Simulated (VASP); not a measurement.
Here is the system:

```
CELL_PARAMETERS angstrom
      6.08980     0.00000     0.00000
      0.00000     2.48615     0.00000
      0.00000     0.00000    29.33652
ATOMIC_POSITIONS crystal
  Ni 0.83333 0.25000 0.26759
  Ni 0.16667 0.75000 0.29206
  Ni 0.50000 0.25000 0.31652
  Ni 0.83333 0.75000 0.34098
  Ni 0.16667 0.25000 0.36545
  Ni 0.50000 0.75000 0.38991
  Ni 0.83333 0.25000 0.41438
  Ni 0.16667 0.75000 0.43884
  Ni 0.50000 0.25000 0.46330
  Ni 0.83333 0.75000 0.48777
  Ni 0.16667 0.25000 0.51223
  Ni 0.50000 0.75000 0.53670
  Ni 0.83333 0.25000 0.56116
  Ni 0.16667 0.75000 0.58562
  Ni 0.50000 0.25000 0.61009
  Ni 0.83333 0.75000 0.63455
  Ni 0.16667 0.25000 0.65902
  Ni 0.50000 0.75000 0.68348
  Ni 0.83333 0.25000 0.70794
  Ni 0.16667 0.75000 0.73241
```
Starting moments (μB, in the order of the record's atoms Ni Ni Ni Ni Ni Ni Ni Ni Ni Ni Ni Ni Ni Ni Ni Ni Ni Ni Ni Ni): 0.8 0.8 0.8 0.8 0.8 0.8 0.8 0.8 0.8 0.8 0.8 0.8 0.8 0.8 0.8 0.8 0.8 0.8 0.8 0.8.

The numbers are results of PBE GGA, VASP's PBE PAW potentials (set 64) (plane waves; VASP), not measurements. Numerical set-up: PREC = Normal, LREAL = Auto, EDIFF = 1E-5, 400 eV cut-off, 5×11×1 Γ-centred mesh, first-order Methfessel-Paxton smearing of 0.10 eV, potentials Ni.

Task: The ions are relaxed. What does this cell relax into?

Result: 
```
CELL_PARAMETERS angstrom
      6.08980     0.00000     0.00000
      0.00000     2.48615     0.00000
      0.00000     0.00000    29.33652
ATOMIC_POSITIONS crystal
  Ni 0.83850 0.25000 0.27103
  Ni 0.16570 0.75000 0.29266
  Ni 0.49734 0.25000 0.31421
  Ni 0.82977 0.75000 0.34108
  Ni 0.16807 0.25000 0.36538
  Ni 0.49965 0.75000 0.38925
  Ni 0.83260 0.25000 0.41438
  Ni 0.16643 0.75000 0.43844
  Ni 0.49998 0.25000 0.46312
  Ni 0.83350 0.75000 0.48780
  Ni 0.16650 0.25000 0.51220
  Ni 0.50002 0.75000 0.53688
  Ni 0.83357 0.25000 0.56156
  Ni 0.16740 0.75000 0.58562
  Ni 0.50035 0.25000 0.61075
  Ni 0.83193 0.75000 0.63462
  Ni 0.17023 0.25000 0.65892
  Ni 0.50266 0.75000 0.68579
  Ni 0.83430 0.25000 0.70734
  Ni 0.16150 0.75000 0.72897
``` The cell ends with 13.10 μB, on the sites 0.74 0.72 0.67 0.65 0.67 0.67 0.64 0.64 0.66 0.63 0.63 0.66 0.64 0.64 0.67 0.67 0.65 0.67 0.72 0.74 μB.

Task: How much energy does the relaxation gain?

Result: The energy (σ→0) changes by -5.2 meV/atom, in 10 ionic steps.

The cell is a thin slab with vacuum, built from Ni (fcc): (211) face.
